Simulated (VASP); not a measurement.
Output of a VASP run:

### OUTCAR
```
 ion  position               nearest neighbor table
   1  0.000  0.000  0.642-   5 2.88   6 2.88   6 2.88
   2  0.500  0.500  0.547-   6 2.88   5 2.88   5 2.88   8 2.88
   3  0.000  0.000  0.453-   7 2.88   8 2.88   8 2.88   5 2.88
   4  0.500  0.500  0.358-   8 2.88   7 2.88   7 2.88
   5  0.250  0.000  0.547-   1 2.88   2 2.88   2 2.88   3 2.88
   6  0.750  0.500  0.642-   2 2.88   1 2.88   1 2.88
   7  0.250  0.000  0.358-   3 2.88   4 2.88   4 2.88
   8  0.750  0.500  0.453-   4 2.88   3 2.88   3 2.88   2 2.88
  LATTYP: Found a simple orthorhombic cell.
 ALAT       =     4.7064931215
 B/A-ratio  =     1.4142135024
 C/A-ratio  =     5.2837774825
 Subroutine PRICEL returns:
 Original cell was already a primitive cell.
 Subroutine GETGRP returns: Found  4 space group operations
The static configuration has the point symmetry C_1h.
 The point group associated with its full space group is C_2v.
The dynamic configuration has the point symmetry C_1h.
 Subroutine INISYM returns: Found  4 space group operations
 Subroutine IBZKPT returns following result:
 Found      6 irreducible k-points:

 Following reciprocal coordinates:
            Coordinates               Weight
  0.000000  0.000000  0.000000      1.000000
  0.333333  0.000000  0.000000      2.000000
  0.000000  0.250000  0.000000      2.000000
  0.333333  0.250000  0.000000      4.000000
  0.000000  0.500000  0.000000      1.000000
  0.333333  0.500000  0.000000      2.000000
   k-points           NKPTS =      6   k-points in BZ     NKDIM =      6   number of bands    NBANDS=     43
   number of dos      NEDOS =    301   number of ions     NIONS =      8
   total plane-waves  NPLWV = 108864
   dimension x,y,z NGX =    36 NGY =   24 NGZ =  126
   dimension x,y,z NGXF=    72 NGYF=   48 NGZF=  252
   ions per type =               4   4
   PREC   = normal    normal or accurate (medium, high low for compatibility)
   ISTART =      0    job   : 0-new  1-cont  2-samecut
   ICHARG =      2    charge: 1-file 2-atom 10-const
   ISPIN  =      1    spin polarized calculation?
   LNONCOLLINEAR =      F non collinear calculations
   LSORBIT =      F    spin-orbit coupling
   INIWAV =      1    electr: 0-lowe 1-rand  2-diag
   ENCUT  =  400.0 eV  29.40 Ry    5.42 a.u.  10.85  7.68 40.55*2*pi/ulx,y,z
   NELM   =    100;   NELMIN=  4; NELMDL= -5     # of ELM steps
   EDIFF  = 0.1E-04   stopping-criterion for ELM
   LREAL  =      F    real-space projection
   NLSPLINE    = F    spline interpolate recip. space projectors
   LMAXMIX     =    6 max onsite mixed and CHGCAR
   VOSKOWN=      0    Vosko Wilk Nusair interpolation
   EDIFFG = -.3E-01   stopping-criterion for IOM
   NSW    =     50    number of steps for IOM
   NBLOCK =      1;   KBLOCK =     50    inner block; outer block
   IBRION =      2    ionic relax: 0-MD 1-quasi-New 2-CG
   NFREE  =      1    steps in history (QN), initial steepest desc. (CG)
   ISIF   =      2    stress and relaxation
   ISYM   =      2    0-nonsym 1-usesym 2-fastsym
   TEIN   =    0.0    initial temperature
   TEBEG  =    0.0;   TEEND  =   0.0 temperature during run
   SMASS  =  -3.00    Nose mass-parameter (am)
   PSTRESS=    0.0 pullay stress
   NELECT =      72.0000    total number of electrons
   EFERMI =   0.00;   METHOD = LEGACY
   ISMEAR =     0;   SIGMA  =   0.05  broadening in eV -4-tet -1-fermi 0-gaus
   IALGO  =     38    algorithm
   LDIAG  =      T    sub-space diagonalisation (order eigenvalues)
   IMIX   =      4    mixing-type and parameters
     AMIX     =   0.40;   BMIX     =  1.00
     AMIX_MAG =   1.60;   BMIX_MAG =  1.00
     AMIN     =   0.10
   GGA     = PE    functional components
   VOSKOWN =     0    Vosko Wilk Nusair interpolation
   LHFCALC =     F    Hartree Fock is set to
   LHFONE  =     F    Hartree Fock one center treatment
   AEXX    =    0.0000 exact exchange contribution
   IVDW    =     0    specifies the selected vdW correction
   LEPSILON=     F    determine dielectric tensor
   LRPA    =     F    only Hartree local field effects (RPA)
  energy-cutoff  :      400.00
...
```

**OSZICAR**
```
...
DAV:   2    -0.141249783116E+02   -0.42045E-02   -0.43348E-02   594   0.105E+00    0.162E-01
DAV:   3    -0.141248884258E+02    0.89886E-04   -0.63432E-04   578   0.120E-01    0.110E-01
DAV:   4    -0.141248615020E+02    0.26924E-04   -0.19687E-04   572   0.558E-02    0.393E-02
DAV:   5    -0.141248668677E+02   -0.53657E-05   -0.25056E-05   441   0.218E-02
  22 F= -.14124867E+02 E0= -.14124867E+02  d E =-.230682E-02
       N       E                     dE             d eps       ncg     rms          rms(c)
DAV:   1    -0.141007208403E+02    0.24141E-01   -0.77847E+01   516   0.365E+01    0.793E-01
DAV:   2    -0.141270600267E+02   -0.26339E-01   -0.27068E-01   594   0.286E+00    0.458E-01
DAV:   3    -0.141266571352E+02    0.40289E-03   -0.33869E-03   583   0.304E-01    0.314E-01
DAV:   4    -0.141264318008E+02    0.22533E-03   -0.87443E-04   577   0.118E-01    0.146E-01
DAV:   5    -0.141264514412E+02   -0.19640E-04   -0.28269E-04   561   0.680E-02    0.297E-02
DAV:   6    -0.141264477073E+02    0.37338E-05   -0.31442E-05   403   0.211E-02
  23 F= -.14126448E+02 E0= -.14126448E+02  d E =-.388766E-02
       N       E                     dE             d eps       ncg     rms          rms(c)
DAV:   1    -0.141229440589E+02    0.35074E-02   -0.23527E+01   516   0.199E+01    0.477E-01
DAV:   2    -0.141303143455E+02   -0.73703E-02   -0.75819E-02   588   0.140E+00    0.188E-01
DAV:   3    -0.141301252104E+02    0.18914E-03   -0.12795E-03   570   0.168E-01    0.111E-01
DAV:   4    -0.141300849809E+02    0.40230E-04   -0.32977E-04   600   0.759E-02    0.354E-02
DAV:   5    -0.141300913701E+02   -0.63892E-05   -0.23841E-05   412   0.241E-02
  24 F= -.14130091E+02 E0= -.14130091E+02  d E =-.364366E-02
       N       E                     dE             d eps       ncg     rms          rms(c)
DAV:   1    -0.141112919815E+02    0.18793E-01   -0.62905E+01   516   0.328E+01    0.801E-01
DAV:   2    -0.141325473748E+02   -0.21255E-01   -0.21818E-01   588   0.251E+00    0.339E-01
DAV:   3    -0.141320956628E+02    0.45171E-03   -0.32448E-03   586   0.284E-01    0.203E-01
DAV:   4    -0.141319324563E+02    0.16321E-03   -0.85423E-04   605   0.122E-01    0.730E-02
DAV:   5    -0.141319486809E+02   -0.16225E-04   -0.96197E-05   596   0.451E-02    0.252E-02
DAV:   6    -0.141319500666E+02   -0.13857E-05   -0.20963E-05   343   0.174E-02
  25 F= -.14131950E+02 E0= -.14131950E+02  d E =-.550236E-02
       N       E                     dE             d eps       ncg     rms          rms(c)
DAV:   1    -0.141314673704E+02    0.48131E-03   -0.18670E+00   516   0.562E+00    0.129E-01
DAV:   2    -0.141320285818E+02   -0.56121E-03   -0.57557E-03   597   0.372E-01    0.457E-02
DAV:   3    -0.141320148593E+02    0.13723E-04   -0.10545E-04   578   0.460E-02    0.276E-02
DAV:   4    -0.141320153869E+02   -0.52760E-06   -0.20814E-05   439   0.198E-02
  26 F= -.14132015E+02 E0= -.14132015E+02  d E =-.556768E-02
       N       E                     dE             d eps       ncg     rms          rms(c)
DAV:   1    -0.141311272199E+02    0.88764E-03   -0.56275E+00   516   0.980E+00    0.392E-01
DAV:   2    -0.141336153020E+02   -0.24881E-02   -0.26653E-02   596   0.757E-01    0.105E-01
DAV:   3    -0.141335677438E+02    0.47558E-04   -0.41851E-04   600   0.928E-02    0.765E-02
DAV:   4    -0.141335591649E+02    0.85789E-05   -0.71996E-05   574   0.346E-02
  27 F= -.14133559E+02 E0= -.14133559E+02  d E =-.154378E-02
```

### OUTCAR
```
------------------------ aborting loop because EDIFF is reached ----------------------------------------
  FORCE on cell =-STRESS in cart. coord.  units (eV):
  Direction    XX          YY          ZZ          XY          YZ          ZX
  --------------------------------------------------------------------------------------
  Total       -0.7078779     -2.3138545     -0.1141281      0.0000000      0.0000000      0.0000000
  in kB       -1.4558517     -4.7587714     -0.2347207      0.0000000      0.0000000      0.0000000
  external PRESSURE =      -2.1497813 kB  Pullay stress =       0.0000000 kB
  volume of cell :      779.03
      direct lattice vectors                 reciprocal lattice vectors
     6.655986122  0.000000000  0.000000000     0.150240698  0.000000000  0.000000000
     0.000000000  4.706493122  0.000000000     0.000000000  0.212472424  0.000000000
     0.000000000  0.000000000 24.868062377     0.000000000  0.000000000  0.040212220
 POSITION                                       TOTAL-FORCE (eV/Angst)
 -----------------------------------------------------------------------------------
      6.39319      0.00000     15.27557        -0.004285      0.000000      0.004459
      3.29933      2.35325     14.10302        -0.003310      0.000000      0.005122
      6.62733      0.00000     10.76504        -0.003310      0.000000     -0.005122
      3.06520      2.35325      9.59249        -0.004285      0.000000     -0.004459
      1.81920      0.00000     13.39711        -0.009929      0.000000      0.010370
      5.12824      2.35325     16.23351         0.017525      0.000000     -0.010179
      1.80025      0.00000      8.63456         0.017525      0.000000      0.010179
      5.14719      2.35325     11.47096        -0.009929      0.000000     -0.010370
 -----------------------------------------------------------------------------------
    total drift:                               -0.005715     -0.000000     -0.000000
  FREE ENERGIE OF THE ION-ELECTRON SYSTEM (eV)
  ---------------------------------------------------
  free  energy   TOTEN  =       -14.1335591649 eV

  energy  without entropy=      -14.1335591649  energy(sigma->0) =      -14.13355916

 reached required accuracy - stopping structural energy minimisation
```
(Selected blocks of OUTCAR.)

### POSCAR
```
HgTe(110) slab
1
    6.6559861216     0.0000000000     0.0000000000
    0.0000000000     4.7064931215    -0.0000000000
   -0.0000000000    -0.0000000000    24.8680623767
Hg Te
4 4
Direct
  0.0000000000   0.0000000000   0.6419440000
  0.5000000000   0.5000000000   0.5473150000
  0.0000000000   0.0000000000   0.4526850000
  0.5000000000   0.5000000000   0.3580560000
  0.2500000000   0.0000000000   0.5473150000
  0.7500000000   0.5000000000   0.6419440000
  0.2500000000   0.0000000000   0.3580560000
  0.7500000000   0.5000000000   0.4526850000
```

### Question
Write an INCAR and KPOINTS that could have produced this output.

### Answer
This is not unique; one that fits is the input of the run itself, PBE GGA, plane waves, VASP's PBE PAW potentials (set 64).

**INCAR**
```
SYSTEM = HgTe(110) slab
PREC = Normal
ENCUT = 400
EDIFF = 1E-5
NELM = 100
ALGO = Normal
LREAL = .FALSE.
LASPH = .TRUE.
ISMEAR = 0
SIGMA = 0.05
GGA = PE
LMAXMIX = 6
LWAVE = .TRUE.
LCHARG = .FALSE.
NELMIN = 4
LDIPOL = .TRUE.
IDIPOL = 3
DIPOL = 0.5 0.5 0.5
IBRION = 2
ISIF = 2
NSW = 50
EDIFFG = -0.03
```

KPOINTS:
```
K-points
0
G
3 4 1
```

POTCAR, in this order: Hg Te (PBE.64 set). Program: vasp_std.

The cell is a thin slab with vacuum, built from HgTe (zinc blende): (110) face.
